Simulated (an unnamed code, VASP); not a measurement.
# KMgCO3F in two plane-wave programs, part 2 of 3

One calculation is typed for both programs; each brings its own data sets. How far apart do they land? The cell is generated by rule, not measured, and may not be a known phase. The cell is taken from a series of runs on this material, whose earlier steps may have relaxed, scaled, displaced or heated it; both programs get it as it stands.

VASP 6.6.1 and the unnamed code.

So far: The structure; VASP: relaxation of cell and atoms, PBEsol, pair 1.

### Step 3. The unnamed code: relaxation of cell and atoms, PBEsol, pair 1

Level of this step: the unnamed code beside VASP: Kohn-Sham DFT, plane waves, PBEsol (unnamed code).

Unnamed-code runs on norm-conserving files, of PseudoDojo where its log says so.

The same cell, functional and mesh now go to the unnamed code, which takes its cutoff from its data sets.

input.yaml reads:

```yaml
crystal:
  lattice:
    - [5.1184239082, 0.0, 0.0]
    - [-2.5592119541, 4.4326851318, 0.0]
    - [0.0, 0.0, 3.9874772617]
  atoms:
    - { symbol: K, position: [0.0, 0.0, 0.0] }
    - { symbol: Mg, position: [0.6666666667, 0.3333333333, 0.5] }
    - { symbol: C, position: [0.3333333333, 0.6666666667, 0.5] }
    - { symbol: O, position: [0.3117439144, 0.4047600345, 0.5] }
    - { symbol: O, position: [0.09301612, 0.6882560856, 0.5] }
    - { symbol: O, position: [0.5952399655, 0.90698388, 0.5] }
    - { symbol: F, position: [0.6666666667, 0.3333333333, 0.0] }
kpoints:
  mp_grid: { grid: [6, 6, 6] }
hamiltonian:
  xc: pbesol
  pseudopotentials: { kind: nc }
scf:
  occupations: { method: fixed }
output:
  forces: true
  stress: true
  eigenvalues: true
relax:
  adjacent_minimum: "off"
  f_tol: 0.001
  max_steps: 60
  cell: { stress_tol: 0.01 }
```

On the command line:

```
$ dft run input.yaml --threads 8 --pin off --max-ram 14336MiB --backend cpu --events-out ev --progress --plain --runs-dir out
```

Numbers of over 12 decimals in the logs are rounded to 6 here.

Output:

```text
Engine: dft, aarch64-unknown-linux-gnu
Pseudopotentials: kind: nc
Pseudopotential: K, nc, valence charge 9, recommended cutoff 1006.821291 eV (normal), K.nc.paw (PseudoDojo's, or run here from an input of PseudoDojo's: the run reads no file of this project's for it)
Pseudopotential: Mg, nc, valence charge 10, recommended cutoff 1142.878222 eV (normal), Mg.nc.paw (PseudoDojo's, or run here from an input of PseudoDojo's: the run reads no file of this project's for it)
Pseudopotential: C, nc, valence charge 4, recommended cutoff 1115.666836 eV (normal), C.nc.paw (PseudoDojo's, or run here from an input of PseudoDojo's: the run reads no file of this project's for it)
Pseudopotential: O, nc, valence charge 6, recommended cutoff 1142.878222 eV (normal), O.nc.paw (PseudoDojo's, or run here from an input of PseudoDojo's: the run reads no file of this project's for it)
Pseudopotential: F, nc, valence charge 7, recommended cutoff 1142.878222 eV (normal), F.nc.paw (PseudoDojo's, or run here from an input of PseudoDojo's: the run reads no file of this project's for it)
Functional definition: PBEsol
  exchange = pbesol_x
  correlation = pbesol_c
Crystal: 7 atoms, lattice volume = 90.469 Å³
Basis set: ecut = 1142.878222 eV, 7935 PW (Γ), exchange–correlation on 120×120×90 points (8 copies of the dense FFT grid, shifted against one another)
Bands: 31, of which v1, the nominal top of the filled ones, is band 24 counted from 1 (23 counted from 0)
Symmetry: 6 space group operations
Space group: P-6 (ITA 174), of the structure as read, at distance tolerance 4.5e-5 Å
k-points: 32 of 216 (time reversal used)
Non-local potential: K, projectors of the file, l = 0: 2, l = 1: 2, l = 2: 2
Non-local potential: Mg, projectors of the file, l = 0: 2, l = 1: 2
Non-local potential: C, projectors of the file, l = 0: 2, l = 1: 2
Non-local potential: O, projectors of the file, l = 0: 2, l = 1: 2, l = 2: 1
Non-local potential: F, projectors of the file, l = 0: 2, l = 1: 2, l = 2: 1
Initial density: superposition of atomic densities (chi_scale 0.1, normalization cell, long waves kept (reshape's long-wave potential 0.01 eV rms))
Initial wavefunctions: pseudopotential atomic-orbital guess
Functional: x = pbesol(κ = 0.804, μ = 0.123457), c = pbesol(β = 0.046)
SCF iter   1: F=—  HF=-4619.529091 eV  |F-HF|=—  |Δ(HF+E_count)|=         —  Δρ=1.34e-1  dr2=1.39e1  ethr=3.10e-3  ⟨swp⟩=8.3  Hψ=4812  notcnv=0  defer=141
preconditioner: auto → Resta (q_TF=auto, 2.455 Å⁻¹)  ε∞=3.3  [insulator: Δε(μ)=3.938 eV  Ē_g=16.031 eV  n_scr=20 (ndim 8)  ℏωp=24.1 eV  f_vac=0.021  ε∞_Penn≈3.3]
SCF iter   2: F=—  HF=-4615.424732 eV  |F-HF|=—  |Δ(HF+E_count)|=    4.10e0  Δρ=5.17e-2  dr2=1.91e0  ethr=3.10e-3  ⟨swp⟩=4.9  Hψ=2771  notcnv=0  defer=144
SCF iter   3: F=—  HF=-4614.813181 eV  |F-HF|=—  |Δ(HF+E_count)|=   6.12e-1  Δρ=2.21e-2  dr2=5.13e-1  ethr=3.10e-3  ⟨swp⟩=3.3  Hψ=1756  notcnv=0  defer=154
SCF iter   4: F=—  HF=-4614.629450 eV  |F-HF|=—  |Δ(HF+E_count)|=   1.84e-1  Δρ=6.02e-3  dr2=3.88e-2  ethr=1.07e-3  ⟨swp⟩=4.0  Hψ=2160  notcnv=0  defer=158
SCF iter   5: F=—  HF=-4614.634286 eV  |F-HF|=—  |Δ(HF+E_count)|=   4.84e-3  Δρ=3.78e-3  dr2=9.08e-3  ethr=8.09e-5  ⟨swp⟩=3.0  Hψ=1892  notcnv=0  defer=157
SCF iter   6: F=—  HF=-4614.634627 eV  |F-HF|=—  |Δ(HF+E_count)|=   3.41e-4  Δρ=9.34e-4  dr2=6.72e-4  ethr=1.89e-5  ⟨swp⟩=3.2  Hψ=1678  notcnv=0  defer=160
SCF iter   7: F=—  HF=-4614.635463 eV  |F-HF|=—  |Δ(HF+E_count)|=   8.37e-4  Δρ=2.36e-4  dr2=5.10e-5  ethr=1.40e-6  ⟨swp⟩=3.5  Hψ=1625  notcnv=0  defer=160
SCF iter   8: F=—  HF=-4614.635305 eV  |F-HF|=—  |Δ(HF+E_count)|=   1.59e-4  Δρ=6.09e-5  dr2=4.38e-6  ethr=1.06e-7  ⟨swp⟩=2.2  Hψ=1574  notcnv=0  defer=159
SCF iter   9: F=—  HF=-4614.635312 eV  |F-HF|=—  |Δ(HF+E_count)|=   7.73e-6  Δρ=1.29e-5  dr2=1.60e-7  ethr=9.12e-9  ⟨swp⟩=2.1  Hψ=1597  notcnv=0  defer=159
SCF iter  10: F=-4614.635312 eV  HF=-4614.635312 eV  |F-HF|=2.32e-9  |Δ(HF+E_count)|=   1.39e-7  Δρ=2.41e-6  dr2=4.24e-9  ethr=2.08e-10  ⟨swp⟩=17.7  Hψ=8264  notcnv=0
SCF 1 converged in 10 iterations: F = -4614.635312 eV  dr2 = 4.24e-9
relax step   1: F+E_penalty+E_count = -4614.63531244 eV  Δ(F+E_penalty+E_count) = +0.000e0 eV  max|allowed force component| = 1.284e-3 eV/Å  Δτ_max = 0.0000 Å  P = +0.002 GPa  Ω = 90.469 Å³  (10 SCF iters, dr2 threshold 1.00e-7 eV, accepted)
[...]
relax step   2: F+E_penalty+E_count = -4614.63531144 eV  Δ(F+E_penalty+E_count) = +1.004e-6 eV  max|allowed force component| = 4.512e-4 eV/Å  Δτ_max = 0.0000 Å  P = +0.001 GPa  Ω = 90.473 Å³  energy of the carried Pulay correction = -1.110e-6 eV  (5 SCF iters, dr2 threshold 1.03e-10 eV, accepted)
[...]
relax step   3: F+E_penalty+E_count = -4614.63531216 eV  Δ(F+E_penalty+E_count) = -7.248e-7 eV  max|allowed force component| = 4.508e-4 eV/Å  Δτ_max = 0.0000 Å  P = +0.001 GPa  Ω = 90.473 Å³  stress off target by 1.87e-3 GPa  SCF on the basis re-selected at this cell (its energy is not comparable with the rows above)  (9 SCF iters)
basis re-selected at this cell: Δ(F+E_penalty+E_count) = -7.248e-7 eV, ΔP = +0.000 GPa vs the last step (what re-selecting the basis moved, of the pressure what is left beyond the Pulay correction that the steps carried, after the strain that the cell walked since its last selection, with what the two solves' SCF thresholds leave and, on support functions, any second-order correction that the steps lacked; it is no m [...]
SCF converged after 9 iterations
Free energy (F): -4614.635312 eV
Harris-Foulkes:  -4614.635312 eV  (|F-HF|=0.00e0)
Internal energy: -4614.635312 eV  (E = F + TS)
E sigma→0 (E₀):  -4614.635312 eV
Fermi energy:    3.549872 eV
--- Per-component energies (eV) ---
  E_band       = -565.213471
  E_kinetic    = 2667.962804
  E_local      = -4549.998305  (includes V_loc(G=0)·N_el)
  E_nonlocal   = -673.242893
  E_hartree    = 1521.679028
  E_xc         = -931.034394
  E_vxc        = -1053.293133  (∫ρ·V_xc dr)
  E_ewald      = -2650.001553
  E_smearing   = -0.000000  (= −TS)
  E_closure    = 0.000000  (closes the sum)
  Σ components = -4614.635312   (vs F -4614.635312, Δ=0.00e0)
--- Forces (eV/Å), atoms counted from 1 ---
  atom   1  K      0.00000000     0.00000000     0.00000000
  atom   2  Mg     0.00000000     0.00000000     0.00000000
  atom   3  C      0.00000000     0.00000000     0.00000000
  atom   4  O     -0.00028452     0.00035622     0.00000000
  atom   5  O      0.00045076     0.00006829     0.00000000
  atom   6  O     -0.00016624    -0.00042451     0.00000000
  atom   7  F      0.00000000     0.00000000     0.00000000
  max |Σ_I F_I| component: 1.13e-16 eV/Å
--- Stress (GPa, compression-positive) ---
        0.001874      -0.000000       0.000000
        0.000000       0.001874       0.000000
        0.000000       0.000000      -0.000727
  P = ⅓ Tr σ = 0.0010 GPa (0.010 kbar)
--- Band table (eV; the first three rows and the last of 32) ---
  k-point 0: bands = [... 20 lower, 2.1578, 2.3547, 2.3547, 2.9244, 8.6134, 9.8621, 12.1012, 12.7938, ... 3 higher]
  k-point 1: bands = [... 20 lower, 2.0908, 2.4295, 2.4295, 3.0311, 9.0011, 9.7707, 12.3651, 12.8965, ... 3 higher]
  k-point 2: bands = [... 20 lower, 1.9957, 2.5262, 2.5262, 3.2254, 9.2689, 10.3774, 12.5851, 12.9831, ... 3 higher]
  k-point 31: bands = [... 20 lower, 1.7349, 2.2298, 2.5246, 3.4275, 9.6456, 11.6212, 12.4943, 13.0524, ... 3 higher]
--- Relaxed structure (2 steps of the walk, 2 accepted, 1 SCFs on fresh bases) ---
  F+E_penalty+E_count = -4614.63531216 eV   max|allowed force component| = 4.508e-4 eV/Å   (the final SCF, on the basis selected at the relaxed cell)
  cell:  # Å, volume = 90.4734 Å³
    - [5.118516, 0, 0.0]
    - [-2.559258, 4.432765, 0.0]
    - [0.0, 0.0, 3.987514]
  atoms:
    - { symbol: K, position: [1.321612182461188e-18, -1.0573716406655776e-17, 0.0] }
    - { symbol: Mg, position: [0.666667, 0.333333, 0.5] }
    - { symbol: C, position: [0.333333, 0.666667, 0.5] }
    - { symbol: O, position: [0.311751, 0.404769, 0.5] }
    - { symbol: O, position: [0.093018, 0.688249, 0.5] }
    - { symbol: O, position: [0.595231, 0.906982, 0.5] }
    - { symbol: F, position: [0.666667, 0.333333, 0.0] }
```

It took 15 s on 8 threads of Arm Neoverse V2, shared host; peak memory 0.99 GiB.

The column dr2 measures how far the density is from self-consistency, as an energy; F and HF (Harris–Foulkes) agree once it is small.

### Step 4. Comparison

Known differences besides the potentials themselves: fixed occupations in the unnamed code, narrow Gaussian smearing in VASP; the data sets hold 48 valence electrons in the unnamed code (on norm-conserving files, of PseudoDojo where its log says so) and 40 in VASP; the cutoff is 1142.88 eV in the unnamed code and 600 eV in VASP; the unnamed code adds a Pulay correction to the stress that steers its cell, VASP none. Total energies have different zeros and are not compared.

Compared:

| quantity | unnamed code | VASP | difference |
| --- | --- | --- | --- |
| volume (Å³) | 90.47 | 90.33 | +0.15 % |
| edge a after relaxation, in the typed setting (Å) | 5.119 | 5.122 | -0.06 % |
| edge c after relaxation, in the typed setting (Å) | 3.987 | 3.977 | +0.27 % |

### Step 5. VASP: relaxation of cell and atoms, PBEsol, pair 2

The relaxed volume is the usual yardstick between codes: in a stiff, nearly cubic crystal its relative difference is about their pressure difference at one cell divided by the bulk modulus. Its start cell is another than that of the pair before, and may be another structure of the material.

INCAR reads:

```
SYSTEM = KMgCO3F
PREC = Accurate
ENCUT = 600
EDIFF = 1E-07
NELM = 120
ISMEAR = 0
SIGMA = 0.02
LREAL = .FALSE.
ALGO = Normal
GGA = PS
NBANDS = 27
LORBIT = 11
LWAVE = .FALSE.
LCHARG = .FALSE.
ISIF = 3
IBRION = 2
NSW = 80
EDIFFG = -0.005
LASPH = .TRUE.
GGA_COMPAT = .FALSE.
NELMIN = 4
EFERMI = MIDGAP
KPAR = 4
```

POSCAR reads:

```
KMgCO3F
1.0
    4.9873290000      0.0000030000      0.0000000000
   -2.4936670000      4.3191520000      0.0000000000
    0.0000000000      0.0000000000      4.0311380000
K Mg C O F
1 1 1 3 1
Direct
    0.0000000000      0.0000000000      0.0000000000
    0.6666666667      0.3333333333      0.5000000000
    0.3333333333      0.6666666667      0.5000000000
    0.1849128300      0.3698256599      0.5000000000
    0.1849128300      0.8150871700      0.5000000000
    0.6301743401      0.8150871700      0.5000000000
    0.6666666667      0.3333333333      0.0000000000
```

KPOINTS reads:

```
Automatic mesh
0
Gamma
6 6 6
0 0 0
```

The projector-augmented-wave data sets are K_sv, Mg, C, O and F (PBE family, release 64).

On the command line:

```
$ mpirun -np 4 vasp_std
```

Output:

```text
[banner, memory and clock lines left out]
running    4 mpi-ranks, on    1 nodes
[...]
[... a notice as in an earlier step ...]

 LDA part: xc-table for (Slater+PW92), standard interpolation
 POSCAR, INCAR and KPOINTS ok, starting setup
[...]
entering main loop
       N       E                     dE             d eps       ncg     rms          rms(c)
DAV:   1     0.300889751497E+03    0.30089E+03   -0.23290E+04  1512   0.159E+03
DAV:   2    -0.311071133524E+02   -0.33200E+03   -0.32256E+03  1820   0.364E+02
DAV:   3    -0.490131899323E+02   -0.17906E+02   -0.17848E+02  1989   0.859E+01
DAV:   4    -0.495933294248E+02   -0.58014E+00   -0.57963E+00  2682   0.120E+01
[...]
DAV:  14    -0.454379673018E+02   -0.17808E-05   -0.29477E-06  1699   0.107E-02    0.157E-03
DAV:  15    -0.454379674735E+02   -0.17174E-06   -0.62981E-07  1928   0.590E-03    0.138E-03
DAV:  16    -0.454379674308E+02    0.42676E-07   -0.12301E-07  1706   0.263E-03
   1 F= -.45437967E+02 E0= -.45437967E+02  d E =-.454380E+02
[... from here on, the cycles between the ionic steps are left out ...]
   2 F= -.45419614E+02 E0= -.45419614E+02  d E =0.183531E-01
   3 F= -.45439709E+02 E0= -.45439709E+02  d E =-.174151E-02
   4 F= -.45439709E+02 E0= -.45439709E+02  d E =-.174124E-02
   5 F= -.45439915E+02 E0= -.45439915E+02  d E =-.206654E-03
   6 F= -.45439955E+02 E0= -.45439955E+02  d E =-.246156E-03
[...]
reached required accuracy - stopping structural energy minimisation
```

Hardware: 4 MPI ranks of Intel Xeon Platinum 8488C (Sapphire Rapids), shared host.

OUTCAR, selected parts (step 5):

```text
  Total        0.0160516      0.0160516     -0.0054228      0.0000000     -0.0000000      0.0000000
  in kB        0.2969341      0.2969341     -0.1003149      0.0000000     -0.0000000      0.0000000
  external PRESSURE =       0.1645177 kB  Pullay stress =       0.0000000 kB

 POSITION                                       TOTAL-FORCE (eV/Angst)
 -----------------------------------------------------------------------------------
      0.00000      0.00000      0.00000        -0.000000      0.000000      0.000000
      2.49307      1.43938      2.01130        -0.000000      0.000000      0.000000
     -0.00000      2.87875      2.01130        -0.000000      0.000000      0.000000
     -0.00000      1.59285      2.01130         0.000000     -0.003026     -0.000000
     -1.11363      3.52171      2.01130        -0.002620      0.001513      0.000000
      1.11363      3.52171      2.01130         0.002620      0.001513      0.000000
      2.49307      1.43938      0.00000         0.000000      0.000000      0.000000
 -----------------------------------------------------------------------------------
    total drift:                               -0.000007     -0.000001      0.000000

  FREE ENERGIE OF THE ION-ELECTRON SYSTEM (eV)
  ---------------------------------------------------
  free  energy   TOTEN  =       -45.4399548251 eV

  energy  without entropy=      -45.4399548251  energy(sigma->0) =      -45.43995483

[... 1 part as in an earlier step ...]

[... 3 further parts left out ...]
[key lines of the parts left out:]
E-fermi :   2.6670
```

### Step 6. The unnamed code: relaxation of cell and atoms, PBEsol, pair 2

The same cell, functional, mesh and smearing now go to the unnamed code, which takes its cutoff from its data sets.

The cell is taken from a series of runs on this material, whose earlier steps may have relaxed, scaled, displaced or heated it; both programs get it as it stands.

input.yaml reads:

```yaml
crystal:
  lattice:
    - [4.9873293106, 2.8159e-06, 0.0]
    - [-2.493667094, 4.3191524721, 0.0]
    - [0.0, 0.0, 4.031137603]
  atoms:
    - { symbol: K, position: [0.0, 0.0, 0.0] }
    - { symbol: Mg, position: [0.6666666667, 0.3333333333, 0.5] }
    - { symbol: C, position: [0.3333333333, 0.6666666667, 0.5] }
    - { symbol: O, position: [0.1849128595, 0.369825719, 0.5] }
    - { symbol: O, position: [0.1849128595, 0.8150871405, 0.5] }
    - { symbol: O, position: [0.630174281, 0.8150871405, 0.5] }
    - { symbol: F, position: [0.6666666667, 0.3333333333, 0.0] }
kpoints:
  mp_grid: { grid: [6, 6, 6] }
hamiltonian:
  xc: pbesol
  pseudopotentials: { kind: nc }
scf:
  occupations: { method: gaussian, width: 0.02 }
output:
  forces: true
  stress: true
  eigenvalues: true
  write_density: true
  write_potential: true
  elf: true
  volumetric_format: npy
relax:
  adjacent_minimum: "off"
  f_tol: 0.005
  max_steps: 80
  cell: { stress_tol: 0.05 }
```

On the command line:

```
$ dft run input.yaml --threads 8 --pin off --max-ram 14336MiB --backend cpu --events-out ev --progress --plain --runs-dir out
```

Output:

```text
[...]
Crystal: 7 atoms, lattice volume = 86.835 Å³
Basis set: ecut = 1142.878222 eV, 7601 PW (Γ), exchange–correlation on 120×120×90 points (8 copies of the dense FFT grid, shifted against one another)
Bands: 31, of which v1, the nominal top of the filled ones, is band 24 counted from 1 (23 counted from 0)
Symmetry: 12 space group operations
[...]
- [-2.491983, 4.316236, 0.0]
    - [0.0, 0.0, 4.028080]
  atoms:
    - { symbol: K, position: [-1.7178469157823635e-17, -2.6432985033582355e-17, 0.0] }
    - { symbol: Mg, position: [0.666667, 0.333333, 0.5] }
    - { symbol: C, position: [0.333333, 0.666667, 0.5] }
    - { symbol: O, position: [0.184858, 0.369716, 0.5] }
    - { symbol: O, position: [0.184858, 0.815142, 0.5] }
    - { symbol: O, position: [0.630284, 0.815142, 0.5] }
    - { symbol: F, position: [0.666667, 0.333333, 0.0] }
[key lines of the parts left out:]
SCF converged after 6 iterations
Free energy (F): -4613.912504 eV
Fermi energy:    6.430838 eV
P = ⅓ Tr σ = -0.0013 GPa (-0.013 kbar)
```

Run time: 15 s. Hardware: 8 threads of Arm Neoverse V2, shared host; peak memory 0.94 GiB.

### Step 7. Differences

What differs besides the data sets and the points named for the pairs above, as far as they apply: the data sets hold 48 valence electrons in the unnamed code (on norm-conserving files, of PseudoDojo where its log says so) and 40 in VASP. Total energies have different zeros and are not compared.

The two programs side by side:

| quantity | unnamed code | VASP | difference |
| --- | --- | --- | --- |
| volume (Å³) | 86.65 | 86.61 | +0.05 % |
| edge a after relaxation, in the typed setting (Å) | 4.984 | 4.986 | -0.04 % |
| edge c after relaxation, in the typed setting (Å) | 4.028 | 4.023 | +0.14 % |

(Continued in part 3 of 3.)

[Lines on the potential files, build, host, timing and source positions are cut from VASP's logs without a mark.]

[Logs are printed without paths, hosts, clocks, repeated set-up lines and the standing remarks that a program may print on its own settings, such as how far it seeks lower states.]

[Hosts, paths, dates, database ids (printed as entryN), source tags and the programs' standing remarks are cut or masked in the printed files.]

[VASP runs that did not converge can be left out without a line of their own.]
